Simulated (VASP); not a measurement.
Output of a VASP run:

OUTCAR:
```
 ion  position               nearest neighbor table
   1  0.333  0.667  0.778-   3 3.30   3 3.30   3 3.30   2 3.76   2 3.76   2 3.76
   2  0.667  0.333  0.222-   3 3.30   3 3.30   3 3.30   1 3.76   1 3.76   1 3.76
   3  0.000  0.000  0.500-   4 1.96   5 1.96   1 3.30   2 3.30   2 3.30   1 3.30   2 3.30   1 3.30
  LATTYP: Found a hexagonal cell.
 ALAT       =     5.1383400000
 C/A-ratio  =     1.0109373844
 Subroutine PRICEL returns:
 Original cell was already a primitive cell.
 Subroutine GETGRP returns: Found 12 space group operations
The static configuration has the point symmetry D_3d.
The dynamic configuration has the point symmetry D_3d.
 Subroutine INISYM returns: Found 12 space group operations
 Subroutine IBZKPT returns following result:
 Found     27 irreducible k-points:

 Following reciprocal coordinates:
            Coordinates               Weight
  0.000000  0.000000  0.000000      1.000000
  0.166667  0.000000  0.000000      6.000000
  0.333333  0.000000  0.000000      6.000000
  0.500000  0.000000  0.000000      3.000000
  0.166667  0.166667  0.000000      6.000000
  0.333333  0.166667  0.000000     12.000000
  0.333333  0.333333  0.000000      2.000000
  0.000000  0.000000  0.200000      2.000000
  0.166667  0.000000  0.200000      6.000000
  0.000000  0.166667  0.200000      6.000000
  0.333333  0.000000  0.200000      6.000000
  0.000000  0.333333  0.200000      6.000000
  0.500000  0.000000  0.200000      6.000000
  0.166667  0.166667  0.200000     12.000000
  0.333333  0.166667  0.200000     12.000000
 -0.166667  0.500000  0.200000     12.000000
  0.333333  0.333333  0.200000      4.000000
  0.000000  0.000000  0.400000      2.000000
  0.166667  0.000000  0.400000      6.000000
  0.000000  0.166667  0.400000      6.000000
  0.333333  0.000000  0.400000      6.000000
  0.000000  0.333333  0.400000      6.000000
  0.500000  0.000000  0.400000      6.000000
  0.166667  0.166667  0.400000     12.000000
  0.333333  0.166667  0.400000     12.000000
 -0.166667  0.500000  0.400000     12.000000
  0.333333  0.333333  0.400000      4.000000
   k-points           NKPTS =     27   k-points in BZ     NKDIM =     27   number of bands    NBANDS=     22
   number of dos      NEDOS =    301   number of ions     NIONS =      5
   total plane-waves  NPLWV =  46656
   dimension x,y,z NGX =    36 NGY =   36 NGZ =   36
   dimension x,y,z NGXF=    72 NGYF=   72 NGZF=   72
   ions per type =               2   1   2
   PREC   = accura    normal or accurate (medium, high low for compatibility)
   ISTART =      0    job   : 0-new  1-cont  2-samecut
   ICHARG =      2    charge: 1-file 2-atom 10-const
   ISPIN  =      1    spin polarized calculation?
   LNONCOLLINEAR =      F non collinear calculations
   LSORBIT =      F    spin-orbit coupling
   INIWAV =      1    electr: 0-lowe 1-rand  2-diag
   ENCUT  =  400.0 eV  29.40 Ry    5.42 a.u.   8.38  8.38  8.47*2*pi/ulx,y,z
   NELM   =    100;   NELMIN=  2; NELMDL= -5     # of ELM steps
   EDIFF  = 0.1E-05   stopping-criterion for ELM
   LREAL  =      F    real-space projection
   NLSPLINE    = F    spline interpolate recip. space projectors
   LMAXMIX     =    6 max onsite mixed and CHGCAR
   VOSKOWN=      0    Vosko Wilk Nusair interpolation
   EDIFFG = 0.1E-04   stopping-criterion for IOM
   NSW    =      0    number of steps for IOM
   NBLOCK =      1;   KBLOCK =      1    inner block; outer block
   IBRION =     -1    ionic relax: 0-MD 1-quasi-New 2-CG
   NFREE  =      0    steps in history (QN), initial steepest desc. (CG)
   ISIF   =      2    stress and relaxation
   ISYM   =      2    0-nonsym 1-usesym 2-fastsym
   TEIN   =    0.0    initial temperature
   TEBEG  =    0.0;   TEEND  =   0.0 temperature during run
   SMASS  =  -3.00    Nose mass-parameter (am)
   PSTRESS=    0.0 pullay stress
   NELECT =      36.0000    total number of electrons
   EFERMI =   0.00;   METHOD = LEGACY
   ISMEAR =    -1;   SIGMA  =   0.01  broadening in eV -4-tet -1-fermi 0-gaus
   IALGO  =     38    algorithm
...
```

File OSZICAR:
```
       N       E                     dE             d eps       ncg     rms          rms(c)
DAV:   1     0.194790651465E+03    0.19479E+03   -0.14581E+04  1188   0.119E+03
DAV:   2    -0.177846083621E+02   -0.21258E+03   -0.20632E+03  1440   0.340E+02
DAV:   3    -0.339448798909E+02   -0.16160E+02   -0.16054E+02  1926   0.805E+01
DAV:   4    -0.345431539918E+02   -0.59827E+00   -0.59675E+00  1768   0.152E+01
DAV:   5    -0.345597710814E+02   -0.16617E-01   -0.16615E-01  1796   0.191E+00    0.173E+01
DAV:   6    -0.306449679639E+02    0.39148E+01   -0.16495E+01  1434   0.206E+01    0.648E+00
DAV:   7    -0.302896657633E+02    0.35530E+00   -0.40623E+00  1512   0.109E+01    0.507E+00
DAV:   8    -0.302536262313E+02    0.36040E-01   -0.35055E-01  1802   0.312E+00    0.274E+00
DAV:   9    -0.302352319845E+02    0.18394E-01   -0.61688E-02  1488   0.180E+00    0.399E-01
DAV:  10    -0.302348637725E+02    0.36821E-03   -0.75551E-03  1512   0.549E-01    0.133E-01
DAV:  11    -0.302350939392E+02   -0.23017E-03   -0.10247E-03  1686   0.195E-01    0.428E-02
DAV:  12    -0.302351486677E+02   -0.54728E-04   -0.10521E-04  1714   0.568E-02    0.121E-02
DAV:  13    -0.302351532299E+02   -0.45622E-05   -0.11738E-05  1612   0.249E-02    0.959E-03
DAV:  14    -0.302351534266E+02   -0.19670E-06   -0.26168E-06  1284   0.108E-02
   1 F= -.30235153E+02 E0= -.30235153E+02  d E =-.193426E-11
```

### OUTCAR
```
------------------------ aborting loop because EDIFF is reached ----------------------------------------
  FORCE on cell =-STRESS in cart. coord.  units (eV):
  Direction    XX          YY          ZZ          XY          YZ          ZX
  --------------------------------------------------------------------------------------
  Total       -1.6886000     -1.6886000     -2.4549617      0.0000000      0.0000000      0.0000000
  in kB      -22.7779147    -22.7779149    -33.1155441      0.0000000      0.0000000      0.0000000
  external PRESSURE =     -26.2237912 kB  Pullay stress =       0.0000000 kB
  volume of cell :      118.77
      direct lattice vectors                 reciprocal lattice vectors
     5.138340000  0.000000000  0.000000000     0.194615382  0.112361242  0.000000000
    -2.569170000  4.449933000  0.000000000     0.000000000  0.224722485  0.000000000
     0.000000000  0.000000000  5.194540000     0.000000000  0.000000000  0.192509828
  FREE ENERGIE OF THE ION-ELECTRON SYSTEM (eV)
  ---------------------------------------------------
  free  energy   TOTEN  =       -30.2351534266 eV

  energy  without entropy=      -30.2351534266  energy(sigma->0) =      -30.23515343
```
(Selected blocks of OUTCAR.)

### POSCAR
```
K2PtC2
1
    5.1383400000     0.0000000000     0.0000000000
   -2.5691700000     4.4499330000     0.0000000000
    0.0000000000     0.0000000000     5.1945400000
K Pt C
2 1 2
Direct
  0.3333330000   0.6666670000   0.7782400000
  0.6666670000   0.3333330000   0.2217600000
  0.0000000000   0.0000000000   0.5000000000
  0.0000000000   0.0000000000   0.8778900000
  0.0000000000   0.0000000000   0.1221100000
```

Problem. Write an INCAR and KPOINTS that could have produced this output.

Solution. Several could match; the one computed here: the input of the run itself, LDA (Ceperley-Alder, Perdew-Zunger), plane waves, VASP's LDA PAW potentials (set 64).

### INCAR
```
# general
SYSTEM =K2PtC2
PREC   =Accurate
ENCUT  =400   # plane-wave cut-off (eV)
LREAL  =.FALSE.   # projection in real space or not
LASPH  =.TRUE.   # aspherical one-centre terms

# electronic loop
EDIFF  =1E-6
NELM   =100   # most electronic steps
ALGO   =Normal   # blocked Davidson
LMAXMIX=6

# smearing
ISMEAR =-1
SIGMA  =0.01

# ions
ISIF   =2   # forces and stress, cell fixed

# output
LWAVE  =.FALSE.
LCHARG =.FALSE.
```

### KPOINTS
```
K-points
0
G
6 6 5
```

POTCAR, in this order: K_sv Pt C (LDA.64 set). Program: vasp_std.

At this cut-off the stress carries a Pulay error, which pulls relaxed volumes low.

The structure comes from a computed database's K2PtC2 entry (P-3m1); how it stands against other phases isn't given here. The cell was not relaxed at this level.
